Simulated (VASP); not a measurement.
Input:

```xyz
3
Lattice="1.4870 -2.5756 0.0000 1.4870 2.5756 0.0000 0.0000 0.0000 3.2350" Properties=species:S:1:pos:R:3 pbc="T T T"
Al     0.0000     0.0000     0.0000
B      1.4870     0.8585     1.6175
B      1.4870    -0.8585     1.6175
```

Computed with LDA (Ceperley-Alder, Perdew-Zunger), VASP's LDA PAW potentials (set 64) (plane waves; VASP). Settings: 520 eV cut-off, Gaussian smearing of 0.050 eV, potentials Al B.

Q: Give the energies of bands 2 to 7 at the high-symmetry points, in eV from the Fermi level.

A: 
```csv
band,Γ,M,K,A,L,H
2,-5.39,-11.36,-10.10,-11.64,-9.65,-8.44
3,-1.75,-4.86,-9.64,-1.08,-7.16,-8.39
4,-1.75,-1.58,0.15,-1.08,-5.28,-5.43
5,-0.67,0.96,0.15,4.45,-4.16,-5.43
6,3.32,1.31,4.21,4.45,3.85,-1.70
7,3.32,3.36,4.21,6.41,4.76,8.95
```

It has no gap at this level: it comes out as a metal or semimetal.

The compound is AlB2 in the AlB2 type structure. It was relaxed first. The electron count is odd and the run is not spin-polarised, which forces a metal.
